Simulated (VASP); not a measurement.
Method: PBE GGA, VASP's PBE PAW potentials (set 64) (plane waves; VASP).

VASP ran on this input.

### POSCAR
```
Zn36O37
1.0
  4.9323206973  -8.5430314063   0.0000000000
  4.9323206973   8.5430314063   0.0000000000
  0.0000000000   0.0000000000  10.5847754337
Zn O
36 37
Cart
  1.6441052550  -0.9492247626   2.6461938584
  1.6441052550   0.9492247626   0.0000000000
  1.6599182751  -0.9624322891   7.9708228012
  1.6864738898   0.9151551533   5.3261213962
  3.2882105100   1.8984495252   2.6461938584
  3.2882154423   3.7969075934   0.0000000000
  3.3356101119   1.9488704965   7.9771524970
  3.2882154423   3.7969075934   5.2923877169
  4.9323206973   4.7461323560   2.6461938584
  4.9323206973   6.6445818811   0.0000000000
  4.9323206973   4.7461323560   7.9385815753
  4.9323206973   6.6445818811   5.2923877169
  3.2882154423  -3.7969075934   2.6461938584
  3.2882105100  -1.8984495252   0.0000000000
  3.2882154423  -3.7969075934   7.9385815753
  3.2666020130  -1.8978942281   5.2594055566
  4.9323206973  -0.9492333056   2.6461938584
  4.9323206973   0.9492333056   0.0000000000
  4.8823414917  -0.9537867414   7.9751202201
  4.9528243544   0.9059799376   5.2716838961
  6.5764308846   1.8984495252   2.6461938584
  6.5764259523   3.7969075934   0.0000000000
  6.5764308846   1.8984495252   7.9385815753
  6.5764259523   3.7969075934   5.2923877169
  4.9323206973  -6.6445818811   2.6461938584
  4.9323206973  -4.7461323560   0.0000000000
  4.9323206973  -6.6445818811   7.9385815753
  4.9323206973  -4.7461323560   5.2923877169
  6.5764259523  -3.7969075934   2.6461938584
  6.5764308846  -1.8984495252   0.0000000000
  6.5764259523  -3.7969075934   7.9385815753
  6.5764308846  -1.8984495252   5.2923877169
  8.2205361396  -0.9492247626   2.6461938584
  8.2205361396   0.9492247626   0.0000000000
  8.2205361396  -0.9492247626   7.9385815753
  8.2205361396   0.9492247626   5.2923877169
  1.6810434047  -0.9135746925   4.6251763974
  1.6441052550   0.9492247626   2.0216921078
  1.6441052550  -0.9492247626   9.9602736831
  1.6504383548   0.9775363687   7.3134976620
  3.2663258031   1.9399088566   4.6285106016
  3.2882154423   3.7969075934   2.0216921078
  3.2882105100   1.8984495252   9.9602736831
  3.2882154423   3.7969075934   7.3140798247
  4.9323206973   4.7461323560   4.6678859663
  4.9323206973   6.6445818811   2.0216921078
  4.9323206973   4.7461323560   9.9602736831
  4.9323206973   6.6445818811   7.3140798247
  3.2882154423  -3.7969075934   4.6678859663
  3.2882105100  -1.8984495252   2.0216921078
  3.2882154423  -3.7969075934   9.9602736831
  3.3161817007  -1.8817137266   7.3206423855
  4.9176075847  -0.9890352889   4.7168299679
  4.9323206973   0.9492333056   2.0216921078
  4.9323206973  -0.9492333056   9.9602736831
  4.9760111940   0.9452864251   7.2676444149
  6.5764308846   1.8984495252   4.6678859663
  6.5764259523   3.7969075934   2.0216921078
  6.5764308846   1.8984495252   9.9602736831
  6.5764259523   3.7969075934   7.3140798247
  4.9323206973  -6.6445818811   4.6678859663
  4.9323206973  -4.7461323560   2.0216921078
  4.9323206973  -6.6445818811   9.9602736831
  4.9323206973  -4.7461323560   7.3140798247
  6.5764259523  -3.7969075934   4.6678859663
  6.5764308846  -1.8984495252   2.0216921078
  6.5764259523  -3.7969075934   9.9602736831
  6.5764308846  -1.8984495252   7.3140798247
  8.2205361396  -0.9492247626   4.6678859663
  8.2205361396   0.9492247626   2.0216921078
  8.2205361396  -0.9492247626   9.9602736831
  8.2205361396   0.9492247626   7.3140798247
  3.2644515212   0.0197087735   6.3734743405
```

**KPOINTS**
```
Automatic mesh
0
Gamma
  1 1 1
```

### INCAR
```
ALGO = Fast
EDIFF = 1E-5
EDIFFG = -0.03
ENCUT = 400
GGA = PE
IBRION = 2
ISIF = 2
ISMEAR = 0
ISPIN = 2
ISYM = 0
LASPH = .TRUE.
LCHARG = .FALSE.
LMAXMIX = 4
LORBIT = 10
LREAL = Auto
LWAVE = .TRUE.
MAGMOM = 73*0.0137
NELECT = 653.0
NELM = 100
NELMIN = 4
NSW = 60
NUPDOWN = 1
PREC = Normal
SIGMA = 0.05
SYSTEM = Zn36O37
```

POTCAR, in this order: Zn O (PBE.64 set). Program: vasp_gam.

The run wrote:

OSZICAR:
```
...
RMM:   5    -0.322962715079E+03   -0.79222E-05   -0.68302E-05  1227   0.176E-02
  13 F= -.32296272E+03 E0= -.32294824E+03  d E =-.103407E-01  mag=     1.0000
       N       E                     dE             d eps       ncg     rms          rms(c)
DAV:   1    -0.322954404873E+03    0.83023E-02   -0.65945E+00  1648   0.475E+00    0.531E-01
RMM:   2    -0.322966080022E+03   -0.11675E-01   -0.12980E-01  1574   0.704E-01    0.307E-01
RMM:   3    -0.322967829658E+03   -0.17496E-02   -0.16227E-02  1578   0.262E-01    0.157E-01
RMM:   4    -0.322967892315E+03   -0.62657E-04   -0.19645E-03  1586   0.885E-02    0.109E-01
RMM:   5    -0.322967914515E+03   -0.22200E-04   -0.47255E-04  1570   0.467E-02    0.406E-02
RMM:   6    -0.322967926812E+03   -0.12296E-04   -0.13523E-04  1477   0.219E-02    0.163E-02
RMM:   7    -0.322967928855E+03   -0.20437E-05   -0.23527E-05  1016   0.889E-03
  14 F= -.32296793E+03 E0= -.32295345E+03  d E =-.521378E-02  mag=     1.0000
       N       E                     dE             d eps       ncg     rms          rms(c)
DAV:   1    -0.322967712132E+03    0.21468E-03   -0.13516E-01  1760   0.680E-01    0.779E-02
RMM:   2    -0.322967961085E+03   -0.24895E-03   -0.27551E-03  1573   0.102E-01    0.450E-02
RMM:   3    -0.322967999722E+03   -0.38637E-04   -0.34311E-04  1532   0.380E-02    0.231E-02
RMM:   4    -0.322968002179E+03   -0.24567E-05   -0.45573E-05  1114   0.129E-02
  15 F= -.32296800E+03 E0= -.32295352E+03  d E =-.528710E-02  mag=     1.0000
       N       E                     dE             d eps       ncg     rms          rms(c)
DAV:   1    -0.322961386367E+03    0.66134E-02   -0.52073E+00  1632   0.412E+00    0.499E-01
RMM:   2    -0.322969863849E+03   -0.84775E-02   -0.96765E-02  1585   0.576E-01    0.243E-01
RMM:   3    -0.322971560371E+03   -0.16965E-02   -0.11619E-02  1575   0.217E-01    0.127E-01
RMM:   4    -0.322971695507E+03   -0.13514E-03   -0.13880E-03  1587   0.717E-02    0.848E-02
RMM:   5    -0.322971719494E+03   -0.23988E-04   -0.32901E-04  1565   0.374E-02    0.388E-02
RMM:   6    -0.322971730214E+03   -0.10720E-04   -0.90377E-05  1396   0.187E-02    0.111E-02
RMM:   7    -0.322971731449E+03   -0.12346E-05   -0.17398E-05   986   0.764E-03
  16 F= -.32297173E+03 E0= -.32295724E+03  d E =-.372927E-02  mag=     1.0000
       N       E                     dE             d eps       ncg     rms          rms(c)
DAV:   1    -0.322969003595E+03    0.27266E-02   -0.16310E+00  1664   0.231E+00    0.281E-01
RMM:   2    -0.322971674421E+03   -0.26708E-02   -0.30589E-02  1585   0.324E-01    0.137E-01
RMM:   3    -0.322972220143E+03   -0.54572E-03   -0.36648E-03  1575   0.122E-01    0.714E-02
RMM:   4    -0.322972265529E+03   -0.45386E-04   -0.44167E-04  1544   0.399E-02    0.478E-02
RMM:   5    -0.322972274473E+03   -0.89442E-05   -0.10598E-04  1390   0.208E-02    0.214E-02
RMM:   6    -0.322972277859E+03   -0.33859E-05   -0.29389E-05  1038   0.104E-02
  17 F= -.32297228E+03 E0= -.32295778E+03  d E =-.427568E-02  mag=     1.0000
       N       E                     dE             d eps       ncg     rms          rms(c)
DAV:   1    -0.322962982980E+03    0.92915E-02   -0.55485E+00  1608   0.415E+00    0.553E-01
RMM:   2    -0.322972971700E+03   -0.99887E-02   -0.11268E-01  1584   0.592E-01    0.266E-01
RMM:   3    -0.322975164692E+03   -0.21930E-02   -0.14017E-02  1573   0.224E-01    0.131E-01
RMM:   4    -0.322975354813E+03   -0.19012E-03   -0.15236E-03  1591   0.729E-02    0.902E-02
RMM:   5    -0.322975394242E+03   -0.39428E-04   -0.33921E-04  1546   0.373E-02    0.395E-02
RMM:   6    -0.322975407388E+03   -0.13146E-04   -0.10003E-04  1348   0.194E-02    0.124E-02
RMM:   7    -0.322975408858E+03   -0.14702E-05   -0.19518E-05   999   0.788E-03
  18 F= -.32297541E+03 E0= -.32296091E+03  d E =-.313100E-02  mag=     1.0000
       N       E                     dE             d eps       ncg     rms          rms(c)
DAV:   1    -0.322964735177E+03    0.10672E-01   -0.50215E+00  1608   0.394E+00    0.527E-01
RMM:   2    -0.322973769757E+03   -0.90346E-02   -0.10187E-01  1586   0.563E-01    0.253E-01
RMM:   3    -0.322975758634E+03   -0.19889E-02   -0.12662E-02  1575   0.213E-01    0.125E-01
RMM:   4    -0.322975934315E+03   -0.17568E-03   -0.13701E-03  1591   0.690E-02    0.858E-02
RMM:   5    -0.322975973227E+03   -0.38913E-04   -0.30719E-04  1530   0.351E-02    0.370E-02
RMM:   6    -0.322975985509E+03   -0.12282E-04   -0.88849E-05  1287   0.179E-02    0.116E-02
RMM:   7    -0.322975986668E+03   -0.11589E-05   -0.16602E-05   983   0.728E-03
  19 F= -.32297599E+03 E0= -.32296148E+03  d E =-.370881E-02  mag=     1.0000
       N       E                     dE             d eps       ncg     rms          rms(c)
DAV:   1    -0.322967656115E+03    0.83294E-02   -0.44661E+00  1648   0.356E+00    0.549E-01
RMM:   2    -0.322975501874E+03   -0.78458E-02   -0.91114E-02  1587   0.503E-01    0.246E-01
RMM:   3    -0.322977620374E+03   -0.21185E-02   -0.10827E-02  1573   0.193E-01    0.118E-01
RMM:   4    -0.322977846816E+03   -0.22644E-03   -0.12098E-03  1586   0.630E-02    0.772E-02
RMM:   5    -0.322977909122E+03   -0.62306E-04   -0.26866E-04  1532   0.334E-02    0.356E-02
RMM:   6    -0.322977925602E+03   -0.16480E-04   -0.77569E-05  1254   0.173E-02    0.982E-03
RMM:   7    -0.322977926667E+03   -0.10647E-05   -0.14604E-05   979   0.704E-03
  20 F= -.32297793E+03 E0= -.32296344E+03  d E =-.194000E-02  mag=     1.0000
       N       E                     dE             d eps       ncg     rms          rms(c)
DAV:   1    -0.322972800494E+03    0.51251E-02   -0.23907E+00  1656   0.260E+00    0.401E-01
RMM:   2    -0.322977011173E+03   -0.42107E-02   -0.49224E-02  1585   0.369E-01    0.179E-01
RMM:   3    -0.322978188181E+03   -0.11770E-02   -0.59992E-03  1573   0.142E-01    0.872E-02
RMM:   4    -0.322978312773E+03   -0.12459E-03   -0.65686E-04  1577   0.462E-02    0.570E-02
RMM:   5    -0.322978345816E+03   -0.33044E-04   -0.14466E-04  1438   0.242E-02    0.267E-02
RMM:   6    -0.322978354551E+03   -0.87346E-05   -0.41631E-05  1091   0.126E-02
  21 F= -.32297835E+03 E0= -.32296387E+03  d E =-.236788E-02  mag=     1.0000
       N       E                     dE             d eps       ncg     rms          rms(c)
DAV:   1    -0.322977610405E+03    0.73541E-03   -0.99451E-01  1640   0.179E+00    0.236E-01
RMM:   2    -0.322979332673E+03   -0.17223E-02   -0.19970E-02  1574   0.264E-01    0.120E-01
RMM:   3    -0.322979708737E+03   -0.37606E-03   -0.24687E-03  1572   0.996E-02    0.617E-02
RMM:   4    -0.322979740474E+03   -0.31737E-04   -0.29849E-04  1543   0.343E-02    0.406E-02
RMM:   5    -0.322979747674E+03   -0.72000E-05   -0.70543E-05  1305   0.184E-02
  22 F= -.32297975E+03 E0= -.32296527E+03  d E =-.139312E-02  mag=     1.0000
       N       E                     dE             d eps       ncg     rms          rms(c)
DAV:   1    -0.322978668483E+03    0.10720E-02   -0.63668E-01  1616   0.143E+00    0.189E-01
RMM:   2    -0.322979761860E+03   -0.10934E-02   -0.12661E-02  1575   0.211E-01    0.965E-02
RMM:   3    -0.322980008258E+03   -0.24640E-03   -0.15832E-03  1572   0.794E-02    0.494E-02
RMM:   4    -0.322980029680E+03   -0.21422E-04   -0.19350E-04  1493   0.270E-02    0.325E-02
RMM:   5    -0.322980035132E+03   -0.54524E-05   -0.43747E-05  1101   0.142E-02
  23 F= -.32298004E+03 E0= -.32296556E+03  d E =-.168058E-02  mag=     1.0000
       N       E                     dE             d eps       ncg     rms          rms(c)
DAV:   1    -0.322977824053E+03    0.22056E-02   -0.11594E+00  1600   0.192E+00    0.265E-01
RMM:   2    -0.322980221743E+03   -0.23977E-02   -0.27507E-02  1574   0.311E-01    0.137E-01
RMM:   3    -0.322980710297E+03   -0.48855E-03   -0.34624E-03  1575   0.119E-01    0.680E-02
RMM:   4    -0.322980746838E+03   -0.36541E-04   -0.41315E-04  1549   0.398E-02    0.484E-02
RMM:   5    -0.322980753292E+03   -0.64543E-05   -0.95246E-05  1414   0.215E-02
  24 F= -.32298075E+03 E0= -.32296629E+03  d E =-.718160E-03  mag=     1.0000
```

### OUTCAR
```
------------------------ aborting loop because EDIFF is reached ----------------------------------------
  FORCE on cell =-STRESS in cart. coord.  units (eV):
  Direction    XX          YY          ZZ          XY          YZ          ZX
  --------------------------------------------------------------------------------------
  Total      -26.2413384    -25.7230995    -28.9070987      0.0058164      0.0033754      0.0009505
  in kB      -47.1326230    -46.2018032    -51.9206515      0.0104469      0.0060626      0.0017073
  external PRESSURE =     -48.4183593 kB  Pullay stress =       0.0000000 kB
  volume of cell :      892.02
      direct lattice vectors                 reciprocal lattice vectors
     4.932320697 -8.543031406  0.000000000     0.101372159 -0.058527234  0.000000000
     4.932320697  8.543031406  0.000000000     0.101372159  0.058527234  0.000000000
     0.000000000  0.000000000 10.584775434     0.000000000  0.000000000  0.094475316
  FREE ENERGIE OF THE ION-ELECTRON SYSTEM (eV)
  ---------------------------------------------------
  free  energy   TOTEN  =      -322.9807532924 eV

  energy  without entropy=     -322.9518173910  energy(sigma->0) =     -322.96628534

 total charge

# of ion       s       p       d       tot
------------------------------------------
    1        0.444   0.464   9.885  10.794
    2        0.440   0.455   9.886  10.781
    3        0.430   0.437   9.881  10.748
    4        0.435   0.450   9.847  10.731
    5        0.444   0.465   9.885  10.794
    6        0.441   0.457   9.886  10.783
    7        0.430   0.437   9.881  10.748
    8        0.452   0.478   9.888  10.817
    9        0.439   0.454   9.885  10.779
   10        0.441   0.457   9.886  10.784
   11        0.439   0.454   9.885  10.779
   12        0.452   0.478   9.888  10.818
   13        0.437   0.450   9.885  10.772
   14        0.440   0.456   9.886  10.782
   15        0.454   0.485   9.888  10.828
   16        0.434   0.449   9.847  10.730
   17        0.444   0.464   9.885  10.794
   18        0.440   0.456   9.886  10.782
   19        0.430   0.437   9.880  10.747
   20        0.435   0.450   9.847  10.731
   21        0.437   0.450   9.885  10.772
   22        0.441   0.458   9.886  10.785
   23        0.454   0.485   9.888  10.828
   24        0.435   0.444   9.885  10.764
   25        0.437   0.449   9.885  10.771
   26        0.441   0.458   9.886  10.785
   27        0.454   0.485   9.888  10.828
   28        0.435   0.444   9.885  10.763
   29        0.439   0.455   9.885  10.779
   30        0.441   0.458   9.886  10.784
   31        0.439   0.454   9.885  10.779
   32        0.452   0.478   9.888  10.818
   33        0.439   0.455   9.886  10.780
   34        0.441   0.458   9.886  10.785
   35        0.439   0.455   9.886  10.780
   36        0.435   0.444   9.884  10.763
   37        1.583   3.429   0.000   5.012
   38        1.571   3.456   0.000   5.027
   39        1.572   3.454   0.000   5.026
   40        1.581   3.434   0.000   5.015
   41        1.583   3.429   0.000   5.012
   42        1.572   3.455   0.000   5.027
   43        1.572   3.454   0.000   5.026
   44        1.571   3.451   0.000   5.022
   45        1.572   3.459   0.000   5.031
   46        1.572   3.455   0.000   5.027
   47        1.571   3.455   0.000   5.027
   48        1.571   3.451   0.000   5.023
   49        1.571   3.445   0.000   5.017
   50        1.571   3.456   0.000   5.027
   51        1.572   3.457   0.000   5.029
   52        1.581   3.434   0.000   5.015
   53        1.583   3.429   0.000   5.012
   54        1.571   3.456   0.000   5.028
   55        1.572   3.454   0.000   5.026
   56        1.581   3.434   0.000   5.015
   57        1.572   3.445   0.000   5.017
   58        1.571   3.455   0.000   5.026
   59        1.572   3.457   0.000   5.029
   60        1.571   3.461   0.000   5.032
   61        1.572   3.445   0.000   5.017
   62        1.571   3.455   0.000   5.026
   63        1.572   3.457   0.000   5.029
   64        1.571   3.461   0.000   5.032
   65        1.572   3.459   0.000   5.031
   66        1.572   3.455   0.000   5.027
   67        1.571   3.455   0.000   5.027
   68        1.571   3.451   0.000   5.022
   69        1.572   3.459   0.000   5.031
   70        1.571   3.455   0.000   5.026
   71        1.571   3.455   0.000   5.027
   72        1.571   3.461   0.000   5.032
   73        1.626   3.320   0.000   4.947
--------------------------------------------------
tot         74.126 144.020 355.761 573.908

 magnetization (x)

# of ion       s       p       d       tot
------------------------------------------
    1       -0.000   0.002  -0.001   0.001
    2        0.001   0.000  -0.008  -0.007
    3       -0.001  -0.001  -0.004  -0.006
    4       -0.008  -0.007   0.073   0.057
    5       -0.000   0.002  -0.001   0.001
    6        0.001   0.001  -0.008  -0.007
    7       -0.001  -0.001  -0.004  -0.006
    8       -0.000   0.001  -0.000   0.001
...
```
(Selected blocks of OUTCAR.)

### CONTCAR
```
Zn36O37
   1.00000000000000
     4.9323206972999998   -8.5430314063000008    0.0000000000000000
     4.9323206972999998    8.5430314063000008    0.0000000000000000
     0.0000000000000000    0.0000000000000000   10.5847754337000008
  Zn              O
    36    37
Direct
     0.2215044264777488    0.1096289441522357    0.2451499397022593
     0.1111447851170872    0.2223105073277959    0.9981797449666141
     0.2243871289486728    0.1154086140896466    0.7478575792782813
     0.1162376221530300    0.2248615230877889    0.5017484489939552
     0.2215134803382498    0.4454230208547744    0.2451043830208624
     0.1113300550083113    0.5555903706040066    0.9980998071278834
     0.2243814763589245    0.4422854537848945    0.7478195113762710
     0.1091372116724054    0.5579027729827785    0.5018914177394588
     0.2209875475047115    0.7772324742462836    0.2511538131370804
     0.1113313378272003    0.8892025599578831    0.9981155761377096
     0.2225825389278500    0.7780030459299001    0.7508227639822805
     0.1091124860468835    0.8848901222010482    0.5018893452944203
     0.5545556611671368    0.1126286750281861    0.2532790337241095
     0.4445704464528552    0.2224139812131752    0.9982025878100929
     0.5598124246821266    0.1072052817191894    0.7565444542191782
     0.4421255939210866    0.2249376725606860    0.5016463516292914
     0.5573641819291020    0.4456337650416324    0.2451240908966513
     0.4445549500728694    0.5558050951752940    0.9981520961263806
     0.5513993046722715    0.4424438534267214    0.7479569329974369
     0.4420392381892849    0.5506650246043800    0.5016853045671493
     0.5544134793796658    0.7756358027672728    0.2533531429035130
     0.4434972731859484    0.8885946239843653    0.0058215585456046
     0.5598393338070963    0.7863100982433970    0.7565113852972847
     0.4439365660071811    0.8887894995435898    0.5020061809267630
     0.8912651614780559    0.1124817285191955    0.2532967464000814
     0.7784442055066698    0.2235543001272722    0.0056973710334557
     0.8806374853189061    0.1070716646818646    0.7566066863477495
     0.7782311002878450    0.2230581641809682    0.5020505383063963
     0.8896715421737263    0.4460367135278293    0.2511649337942099
     0.7776938184050054    0.5556801863163646    0.9981590247304962
     0.8888914805085807    0.4444633262323033    0.7507834370531092
     0.7820965588270493    0.5579630372213177    0.5018381847782369
     0.8896951499020587    0.7773824015765379    0.2511715754133993
     0.7784247844874334    0.8884247705032249    0.0057414363034624
     0.8888825680031894    0.7780425223100047    0.7508074861096343
     0.7780591420536406    0.8887712218996419    0.5020041531021341
     0.2149522933852971    0.0964896442140358    0.4314158351503700
     0.1109819531986012    0.2222915572659313    0.1880038321591094
     0.2225273474771343    0.1115111415468825    0.9389027242118977
     0.0970067487205605    0.2151187399290407    0.6991248063860874
     0.2149439381436778    0.4520745588585551    0.4313225670238436
     0.1101123593233679    0.5568220067881782    0.1870497827525078
     0.2224865993943529    0.4443829746549365    0.9388441828889444
     0.1115337222958615    0.5553874789928481    0.6911168880652495
     0.2228387999853521    0.7782585201803460    0.4403959792330967
     0.1100760932938091    0.8868467177196176    0.1870854379027665
     0.2237228136407966    0.7786047884277969    0.9401406977644967
     0.1114968093053714    0.8895660231831003    0.6911156990442272
     0.5533529754622150    0.1136972538024728    0.4438845922590934
     0.4446654428718723    0.2223938147614910    0.1880403033770631
     0.5569702005536852    0.1100317702927277    0.9450366458578329
     0.4515875457129852    0.2153811638772800    0.6990821362925591
     0.5704509000329004    0.4520875370590290    0.4313684411974422
     0.4446479753321553    0.5560763004243319    0.1879408929372655
     0.5554685184344751    0.4445771147043857    0.9388960685852694
     0.4515470717808626    0.5698966738861038    0.6991550320380782
     0.5530840057233276    0.7730371444956570    0.4439475555098549
     0.4448756241513647    0.8893333192651588    0.1949325355714803
     0.5570031515469319    0.7806602025884147    0.9450151338462861
     0.4447441891936767    0.8892490294432738    0.6915129341008119
     0.8939095507763932    0.1138269721606044    0.4439247711665686
     0.7777482465925553    0.2222137020555749    0.1948280933731208
     0.8862489731753628    0.1098628164890317    0.9450754108245786
     0.7778477561098716    0.2222644125167432    0.6915136030573970
     0.8887720693370210    0.4442513100886572    0.4403643139281684
     0.7801897131359262    0.5569988088756309    0.1871199178701955
     0.8882743688222876    0.4433597262092576    0.9401066426544741
     0.7773256773523299    0.5555277688029506    0.6910456280522554
     0.8887584898092155    0.7783104972612580    0.4403667915437064
     0.7776678530150266    0.8892085820934328    0.1948922415305045
     0.8884217136976789    0.7786143209222706    0.9400832425410516
     0.7778307779233851    0.8891145748144019    0.6914936073137974
     0.3334051844924413    0.3334892117251360    0.5678580082157323
```

At this cut-off the stress carries a Pulay error, which pulls relaxed volumes low. The cell is charged, with a uniform compensating background. The supercell is sampled at Γ alone, which is coarse: total energies, pressure and levels can be off, energies of defects by several tenths of an eV.

The cell is a supercell with a defect, built from ZnO (wurtzite): O_i, charge +1. The added O relaxed to a nearly threefold-symmetric octahedral site, with the total moment held at 1 μB and a nearly degenerate level partly filled through the smearing. This is one local configuration, not a proven ground state: a Jahn–Teller distorted site or a split interstitial (an O–O pair) can lie lower, and this run doesn't test them.
